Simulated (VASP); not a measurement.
VASP runs on Lu (hcp) share one base input (PBE GGA, plane waves, VASP's PBE PAW potentials (set 64)) and change the settings named in each case.

File KPOINTS:
```
K-points
0
G
  11 11 6
0 0 0
```

POSCAR:
```
Lu
11.2887220
  0.1552546869  -0.2628978728   0.0000000000
  0.1552546869   0.2628978728   0.0000000000
  0.0000000000   0.0000000000   0.5000000000
Lu
2
Cart
  0.1552546869   0.0876327995   0.1250000000
  0.1611670959  -0.0876327995   0.3750000000
```

### INCAR
```
SYSTEM  =  Lu
PREC  =  Accurate; ENCUT  =  400; LREAL  =  .False.
LASPH  =  .True.
EDIFF  =  1E-6; NELM  =  100; ALGO  =  Normal
LMAXMIX  =  6
ISMEAR  =  1; SIGMA  =  0.1
GGA  =  PE
ISIF  =  2
LWAVE  =  .False.; LCHARG  =  .False.
```

POTCAR, in this order: Lu_3 (PBE.64 set). Program: vasp_std.

| change | irreducible k-points |
|---|---|
| base run | 244 |
| ISYM = -1 | 726 |
| ISYM = 0 | 364 |
| ISYM = 1 | 244 |
| SYMPREC = 1E-3 | 244 |

Left out are runs that ran out of time, are held back, or changed the cell or the kind of run, fixed moments of cells without a moment, rows past the twelfth, gaps on odd meshes, pressures of charged cells and columns that move by less than the noise.

The compound is Lu in the hcp structure. The cell was not relaxed at this level, it is distorted from the ideal structure.
